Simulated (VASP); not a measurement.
# SnSe2: cell size and functional

Which functional gives which lattice for SnSe2? The starting structure is a measured crystal structure from the Crystallography Open Database.

Method: Kohn-Sham DFT with plane waves and PAW; PBEsol, LDA, PBE, PBEsol + D3(BJ), r2SCAN, r2SCAN + rVV10, vdW-DF-cx and SCAN, in VASP 6.6.1.

**1. The starting structure**

The structure is trigonal, space group P-3m1 (No. 164). The conventional cell has a = 3.811 Å, b = 3.811 Å, c = 6.141 Å, α = 90.00°, β = 90.00°, γ = 120.00°. Nearest to Sn lie 6 Se at 2.68 Å. Se has 3 Sn at 2.68 Å nearest. Farther neighbours and most contacts between anions are not listed.

**2. Relaxation with PBEsol**

PBEsol restores the gradient expansion of exchange and is tuned for the cells of solids.

Input file INCAR:

```
SYSTEM = SnSe2
PREC = Accurate
ENCUT = 450
EDIFF = 1E-06
NELM = 100
ISMEAR = 0
SIGMA = 0.03
LREAL = .FALSE.
ALGO = Normal
GGA = PS
NBANDS = 19
LORBIT = 11
LWAVE = .FALSE.
LCHARG = .FALSE.
KPAR = 2
IBRION = 2
NSW = 50
ISIF = 3
EDIFFG = -0.01
```

Input file POSCAR:

```
SnSe2
1.0
    3.8108000000      0.0000000000      0.0000000000
   -1.9054000000      3.3002496087      0.0000000000
    0.0000000000      0.0000000000      6.1410000000
Sn Se
1 2
Direct
    0.0000000000      0.0000000000      0.0000000000
    0.6666666667      0.3333333333      0.7508000000
    0.3333333333      0.6666666667      0.2492000000
```

Input file KPOINTS:

```
Automatic mesh
0
Gamma
6 6 4
0 0 0
```

The projector-augmented-wave data sets are Sn_d and Se (PBE family, release 64).

Run with:

```console
mpirun -np 2 vasp_std
```

What it wrote:

```text
[banner, memory and clock lines left out]
running    2 mpi-ranks, on    1 nodes
 distrk:  each k-point on    1 cores,    2 groups
 distr:  one band on    1 cores,    1 groups

 POSCAR found type information on POSCAR SnSe
 POSCAR found :  2 types and       3 ions
|                                                                             |
|               ----> ADVICE to this user running VASP <----                  |
|                                                                             |
|     You enforced a specific xc type in the INCAR file but a different       |
|     [... a line on the potential file left out ...]
|     I HOPE YOU KNOW WHAT YOU ARE DOING!                                     |
|                                                                             |

 LDA part: xc-table for (Slater+PW92), standard interpolation
 POSCAR, INCAR and KPOINTS ok, starting setup
 FFT: planning ... GRIDC
 FFT: planning ... GRID_SOFT
 FFT: planning ... GRID
 WAVECAR not read
 entering main loop
       N       E                     dE             d eps       ncg     rms          rms(c)
DAV:   1     0.189799081638E+03    0.18980E+03   -0.11383E+04   920   0.141E+03
DAV:   2     0.812248335548E+01   -0.18168E+03   -0.17636E+03   950   0.359E+02
DAV:   3    -0.125225317945E+02   -0.20645E+02   -0.20250E+02  1111   0.112E+02
DAV:   4    -0.132062672231E+02   -0.68374E+00   -0.68263E+00  1113   0.213E+01
DAV:   5    -0.132217016090E+02   -0.15434E-01   -0.15433E-01  1273   0.333E+00    0.518E+00
DAV:   6    -0.129660878951E+02    0.25561E+00   -0.47440E-01  1357   0.812E+00    0.328E+00
DAV:   7    -0.129354417806E+02    0.30646E-01   -0.16094E-01  1156   0.292E+00    0.883E-01
DAV:   8    -0.129332878164E+02    0.21540E-02   -0.12395E-02  1181   0.118E+00    0.266E-01
DAV:   9    -0.129333476131E+02   -0.59797E-04   -0.12066E-03  1024   0.260E-01    0.770E-02
DAV:  10    -0.129333518759E+02   -0.42628E-05   -0.90883E-05  1189   0.646E-02    0.285E-02
DAV:  11    -0.129333662069E+02   -0.14331E-04   -0.21195E-05   993   0.272E-02    0.491E-03
DAV:  12    -0.129333666612E+02   -0.45426E-06   -0.11596E-06   848   0.880E-03
   1 F= -.12933367E+02 E0= -.12933367E+02  d E =-.129334E+02
[... from here on, the cycles between the ionic steps are left out ...]
   2 F= -.12944516E+02 E0= -.12944516E+02  d E =-.111494E-01
   3 F= -.12964263E+02 E0= -.12964263E+02  d E =-.308962E-01
   4 F= -.12964260E+02 E0= -.12964260E+02  d E =-.308931E-01
   5 F= -.12966531E+02 E0= -.12966531E+02  d E =-.227071E-02
   6 F= -.12967063E+02 E0= -.12967063E+02  d E =-.280284E-02
   7 F= -.12967078E+02 E0= -.12967078E+02  d E =-.281857E-02
   8 F= -.12967080E+02 E0= -.12967080E+02  d E =-.282019E-02
   9 F= -.12967209E+02 E0= -.12967209E+02  d E =-.129128E-03
  10 F= -.12967460E+02 E0= -.12967460E+02  d E =-.380203E-03
  11 F= -.12967331E+02 E0= -.12967331E+02  d E =-.250562E-03
  12 F= -.12967511E+02 E0= -.12967511E+02  d E =-.430918E-03
  13 F= -.12967542E+02 E0= -.12967542E+02  d E =-.315164E-04
  14 F= -.12967635E+02 E0= -.12967635E+02  d E =-.123847E-03
  15 F= -.12967808E+02 E0= -.12967808E+02  d E =-.296677E-03
  16 F= -.12968107E+02 E0= -.12968107E+02  d E =-.595701E-03
  17 F= -.12968502E+02 E0= -.12968502E+02  d E =-.991447E-03
  18 F= -.12968350E+02 E0= -.12968350E+02  d E =-.839017E-03
 curvature:   4.37 expect dE= 0.813E-03 dE for cont linesearch  0.139E-03
 ZBRENT: bracketing found
 ZBRENT: interpolating
 opt :   1.8321  next Energy=   -12.968600 (dE=-0.109E-02)
 bond charge predicted
       N       E                     dE             d eps       ncg     rms          rms(c)
DAV:   1    -0.129809266923E+02   -0.12577E-01   -0.62729E-01  1055   0.798E+00    0.625E-01
DAV:   2    -0.129723136817E+02    0.86130E-02   -0.41112E-02  1192   0.236E+00    0.334E-01
DAV:   3    -0.129688495433E+02    0.34641E-02   -0.69501E-03  1173   0.112E+00    0.102E-01
DAV:   4    -0.129686378461E+02    0.21170E-03   -0.79937E-04  1320   0.252E-01    0.410E-02
DAV:   5    -0.129686075612E+02    0.30285E-04   -0.59686E-05  1348   0.724E-02    0.130E-02
DAV:   6    -0.129686059677E+02    0.15935E-05   -0.93175E-06  1029   0.294E-02    0.370E-03
DAV:   7    -0.129686061218E+02   -0.15407E-06   -0.59822E-07   555   0.603E-03
  19 F= -.12968606E+02 E0= -.12968606E+02  d E =-.109522E-02
 curvature:  -3.06 expect dE=-0.570E-04 dE for cont linesearch -0.156E-06
 trial: gam=-0.03006 g(F)=  0.665E-05 g(S)=  0.120E-04 ort =-0.235E-04 (trialstep = 0.389E+00)
 search vector abs. value=  0.298E-04
 reached required accuracy - stopping structural energy minimisation
```

Elapsed: 2.1 min, on 2 MPI ranks of Intel Xeon Platinum 8259CL at 2.50GHz (Skylake/Cascade Lake), shared host; peak memory 0.38 GiB.

The logs omit lines about the potential files and the build; timing stands in the text.

From OUTCAR (step 2):

```text
ion  position               nearest neighbor table
   1  0.000  0.000  0.000-   2 2.68   3 2.68   3 2.68   2 2.68   2 2.68   3 2.68
   2  0.667  0.333  0.751-   1 2.68   1 2.68   1 2.68
   3  0.333  0.667  0.249-   1 2.68   1 2.68   1 2.68

  LATTYP: Found a hexagonal cell.
 ALAT       =     3.8108000000
 C/A-ratio  =     1.6114726567

 Subroutine GETGRP returns: Found 12 space group operations
 (whereof 12 operations were pure point group operations)

The static configuration has the point symmetry D_3d.

 Found     24 irreducible k-points:

   k-points           NKPTS =     24   k-points in BZ     NKDIM =     24   number of bands    NBANDS=     19

   dimension x,y,z NGX =    28 NGY =   28 NGZ =   42
   dimension x,y,z NGXF=    56 NGYF=   56 NGZF=   84

   ENCUT  =  450.0 eV  33.07 Ry    5.75 a.u.   6.59  6.59 10.62*2*pi/ulx,y,z

   NELECT =      26.0000    total number of electrons

 k-points in reciprocal lattice and weights: Automatic mesh
   0.00000000  0.00000000  0.00000000       0.007
   0.16666667  0.00000000  0.00000000       0.042
   0.33333333 -0.00000000  0.00000000       0.042
   0.50000000 -0.00000000  0.00000000       0.021
   0.16666667  0.16666667  0.00000000       0.042
   0.33333333  0.16666667  0.00000000       0.083
   0.33333333  0.33333333  0.00000000       0.014
   0.00000000  0.00000000  0.25000000       0.014
   0.16666667  0.00000000  0.25000000       0.042
[...]
0.33333333  0.16666667  0.50000000       0.083
   0.33333333  0.33333333  0.50000000       0.014

 average (electrostatic) potential at core
       1-102.5278       2 -53.3697       3 -53.3697

 E-fermi :   4.1813

 k-point     1 :       0.0000    0.0000    0.0000
  band No.  band energies     occupation
    ...
      9       3.4450      2.00000
     10       3.4450      2.00000
     11       3.6810      2.00000
     12       3.6810      2.00000
     13       3.9345      2.00000
     14       4.8721      0.00000
     15       6.9774      0.00000
     16       8.6013      0.00000
     17       8.6013      0.00000
     18      12.0306      0.00000
    ...

 k-point     2 :       0.1667    0.0000    0.0000
  band No.  band energies     occupation
    ...
      9       1.4079      2.00000
     10       2.4545      2.00000
     11       2.6290      2.00000
     12       3.9609      2.00000
     13       3.9653      2.00000
     14       6.1606      0.00000
     15       7.6155      0.00000
     16       8.6699      0.00000
     17       8.9933      0.00000
     18      11.0953      0.00000
    ...

 k-point     3 :       0.3333   -0.0000    0.0000
  band No.  band energies     occupation
    ...
      9      -0.0014      2.00000
     10       1.0919      2.00000
     11       1.8113      2.00000
     12       3.3433      2.00000
     13       3.8509      2.00000
     14       5.4624      0.00000
     15       7.7896      0.00000
     16       9.2223      0.00000
     17       9.5439      0.00000
     18      10.3416      0.00000
    ...

  Total        0.0121757      0.0121757     -0.0211739     -0.0000000      0.0000000     -0.0000000
  in kB        0.2510025      0.2510025     -0.4365028     -0.0000000      0.0000000     -0.0000000
  external PRESSURE =       0.0218340 kB  Pullay stress =       0.0000000 kB

  energy-cutoff  :      450.00
  volume of cell :       77.72
      direct lattice vectors                 reciprocal lattice vectors
     3.823349610  0.000000000 -0.000000000     0.261550761  0.151006402  0.000000000
    -1.911674805  3.311117890 -0.000000000    -0.000000000  0.302012805 -0.000000000
    -0.000000000  0.000000000  6.139119522     0.000000000  0.000000000  0.162889808

 POSITION                                       TOTAL-FORCE (eV/Angst)
 -----------------------------------------------------------------------------------
      0.00000      0.00000     -0.00000         0.000000      0.000000      0.000000
      1.91167      1.10371      4.55258        -0.000000      0.000000      0.008301
     -0.00000      2.20741      1.58654         0.000000     -0.000000     -0.008301
 -----------------------------------------------------------------------------------
    total drift:                                0.000000      0.000000     -0.000000

  FREE ENERGIE OF THE ION-ELECTRON SYSTEM (eV)
  ---------------------------------------------------
  free  energy   TOTEN  =       -12.9686061218 eV

  energy  without entropy=      -12.9686061218  energy(sigma->0) =      -12.96860612

 reached required accuracy - stopping structural energy minimisation

 total charge
# of ion       s       p       d       tot
------------------------------------------
    1        1.061   1.025  10.098  12.185
    2        1.487   2.291   0.028   3.806
    3        1.487   2.291   0.028   3.806
--------------------------------------------------
tot          4.036   5.607  10.153  19.796

[... 3 further parts left out ...]
```

CONTCAR:

```
SnSe2
   1.00000000000000
     3.8233496099307267    0.0000000000000002   -0.0000000000000001
    -1.9116748049653631    3.3111178897072038   -0.0000000000000001
    -0.0000000000000000    0.0000000000000000    6.1391195223810913
  Sn              Se
     1     2
Direct
     0.0000000000000000    0.0000000000000000    0.0000000000000000
     0.6666666667000030    0.3333333332999970    0.7415690533965382
     0.3333333332999970    0.6666666667000030    0.2584309466034619
```

Logs of long relaxations may skip ionic steps without a mark.

The PAW data sets were made with PBE, which is usual practice but a small mismatch for other functionals. The run keeps the 12 symmetry operations of its start, so it cannot find a distortion of lower symmetry.

With PBEsol the relaxed cell holds 25.906 Å³ an atom, +0.63 % against the measured cell, with a = 3.823 Å and c = 6.139 Å.

**3. Relaxation with LDA**

LDA, the lowest rung, knows the local density alone. This run starts from the cell of an earlier relaxation, which isn't shown; the restart sets up the plane waves anew.

Edit INCAR of step 2 so:

```diff
@@ -9,3 +9,3 @@
 ALGO = Normal
-GGA = PS
+GGA = CA
 NBANDS = 19
```

Input file POSCAR:

```
SnSe2
1.0
    3.8074478420      0.0000000000      0.0000000000
   -1.9037239210      3.2973465547      0.0000000000
    0.0000000000      0.0000000000      5.8846568272
Sn Se
1 2
Direct
    0.0000000000      0.0000000000      0.0000000000
    0.6666666667      0.3333333333      0.7323239847
    0.3333333333      0.6666666667      0.2676760153
```

KPOINTS is that of step 2.

The projector-augmented-wave data sets are Sn_d and Se (LDA family, release 64).

Run with:

```console
mpirun -np 2 vasp_std
```

What it wrote:

```text
[banner, memory and clock lines left out]
running    2 mpi-ranks, on    1 nodes
[...]
LDA part: xc-table for (Slater(with rela. corr.)+CA(PZ))
 , standard interpolation
 POSCAR, INCAR and KPOINTS ok, starting setup
[...]
entering main loop
       N       E                     dE             d eps       ncg     rms          rms(c)
DAV:   1     0.188503499054E+03    0.18850E+03   -0.11256E+04   934   0.144E+03
DAV:   2     0.726603115365E+01   -0.18124E+03   -0.17560E+03   953   0.362E+02
DAV:   3    -0.133363173066E+02   -0.20602E+02   -0.20105E+02  1132   0.113E+02
DAV:   4    -0.140540295900E+02   -0.71771E+00   -0.71612E+00  1093   0.216E+01
[...]
DAV:  10    -0.137812042905E+02    0.14491E-05   -0.89023E-05  1044   0.627E-02    0.287E-02
DAV:  11    -0.137812061451E+02   -0.18545E-05   -0.10429E-05   996   0.193E-02    0.452E-03
DAV:  12    -0.137812058768E+02    0.26829E-06   -0.82737E-07   543   0.652E-03
   1 F= -.13781206E+02 E0= -.13781206E+02  d E =-.137812E+02
[...]
reached required accuracy - stopping structural energy minimisation
```

Run time: 10 s. Hardware: 2 MPI ranks; peak memory 0.31 GiB; 19 s of CPU time.

From OUTCAR (step 3):

```text
  Total        0.0113386      0.0113386      0.0214651     -0.0000000     -0.0000000     -0.0000000
  in kB        0.2458956      0.2458956      0.4655051     -0.0000000     -0.0000000     -0.0000000
  external PRESSURE =       0.3190988 kB  Pullay stress =       0.0000000 kB

 POSITION                                       TOTAL-FORCE (eV/Angst)
 -----------------------------------------------------------------------------------
      0.00000      0.00000      0.00000        -0.000000      0.000000      0.000000
      1.90372      1.09912      4.30948         0.000000      0.000000     -0.003954
     -0.00000      2.19823      1.57518        -0.000000     -0.000000      0.003954
 -----------------------------------------------------------------------------------
    total drift:                                0.000000     -0.000000     -0.000000

  FREE ENERGIE OF THE ION-ELECTRON SYSTEM (eV)
  ---------------------------------------------------
  free  energy   TOTEN  =       -13.7812058768 eV

  energy  without entropy=      -13.7812058768  energy(sigma->0) =      -13.78120588

[... 2 parts as in an earlier step ...]

[... 2 further parts left out ...]
[key lines of the parts left out:]
E-fermi :   4.9157
```

With LDA the relaxed cell holds 24.626 Å³ an atom, -4.34 % against the measured cell, with a = 3.807 Å and c = 5.885 Å. That is -4.94 % from PBEsol.

**4. Relaxation with PBE**

PBE, the usual starting point, adds the gradient of the density. This run starts from the cell of an earlier relaxation, which isn't shown; the restart sets up the plane waves anew.

Edit INCAR of step 3 so:

```diff
@@ -9,3 +9,3 @@
 ALGO = Normal
-GGA = CA
+GGA = PE
 NBANDS = 19
```

Input file POSCAR:

```
SnSe2
1.0
    3.8778267698      0.0000000000      0.0000000000
   -1.9389133849      3.3582964940      0.0000000000
    0.0000000000      0.0000000000      6.8237269820
Sn Se
1 2
Direct
    0.0000000000      0.0000000000      0.0000000000
    0.6666666667      0.3333333333      0.7664552355
    0.3333333333      0.6666666667      0.2335447645
```

KPOINTS is that of step 3.

PAW data sets: Sn_d and Se (PBE family, release 64).

Run with:

```console
mpirun -np 2 vasp_std
```

What it wrote:

```text
[banner, memory and clock lines left out]
running    2 mpi-ranks, on    1 nodes
[...]
LDA part: xc-table for (Slater+PW92), standard interpolation
 POSCAR, INCAR and KPOINTS ok, starting setup
[...]
entering main loop
       N       E                     dE             d eps       ncg     rms          rms(c)
DAV:   1     0.187140473580E+03    0.18714E+03   -0.11283E+04   915   0.133E+03
DAV:   2     0.942607779903E+01   -0.17771E+03   -0.17213E+03   982   0.330E+02
DAV:   3    -0.113726009114E+02   -0.20799E+02   -0.20329E+02  1144   0.110E+02
DAV:   4    -0.121176697258E+02   -0.74507E+00   -0.74372E+00  1069   0.220E+01
[...]
DAV:  10    -0.118608638144E+02   -0.20686E-04   -0.12401E-04  1260   0.769E-02    0.340E-02
DAV:  11    -0.118608995792E+02   -0.35765E-04   -0.51982E-05   996   0.417E-02    0.917E-03
DAV:  12    -0.118608996559E+02   -0.76669E-07   -0.31623E-06  1077   0.127E-02
   1 F= -.11860900E+02 E0= -.11860900E+02  d E =-.118609E+02
[...]
reached required accuracy - stopping structural energy minimisation
```

It took 13 s on 2 MPI ranks; peak memory 0.38 GiB; 23 s of CPU time.

From OUTCAR (step 4):

```text
  Total        0.0049777      0.0049777      0.0247288      0.0000000     -0.0000000      0.0000000
  in kB        0.0897459      0.0897459      0.4458448      0.0000000     -0.0000000      0.0000000
  external PRESSURE =       0.2084455 kB  Pullay stress =       0.0000000 kB

 POSITION                                       TOTAL-FORCE (eV/Angst)
 -----------------------------------------------------------------------------------
      0.00000      0.00000      0.00000         0.000000      0.000000      0.000000
      1.93891      1.11943      5.23008        -0.000000      0.000000      0.006666
     -0.00000      2.23886      1.59365         0.000000     -0.000000     -0.006666
 -----------------------------------------------------------------------------------
    total drift:                                0.000000      0.000000      0.000000

  FREE ENERGIE OF THE ION-ELECTRON SYSTEM (eV)
  ---------------------------------------------------
  free  energy   TOTEN  =       -11.8608996559 eV

  energy  without entropy=      -11.8608996559  energy(sigma->0) =      -11.86089966

[... 2 parts as in an earlier step ...]

[... 2 further parts left out ...]
[key lines of the parts left out:]
E-fermi :   2.9162
```

With PBE the relaxed cell holds 29.622 Å³ an atom, +15.06 % against the measured cell, with a = 3.878 Å and c = 6.824 Å. That is +14.34 % from PBEsol.

(Part 1 of 3 ends here.)

[Lines on the potential files, build, host, timing and source positions are cut from VASP's logs without a mark.]

[Logs are printed without paths, hosts, clocks, repeated set-up lines and the standing remarks that a program may print on its own settings, such as how far it seeks lower states.]

[Hosts, paths, dates, database ids (printed as entryN), source tags and the programs' standing remarks are cut or masked in the printed files.]
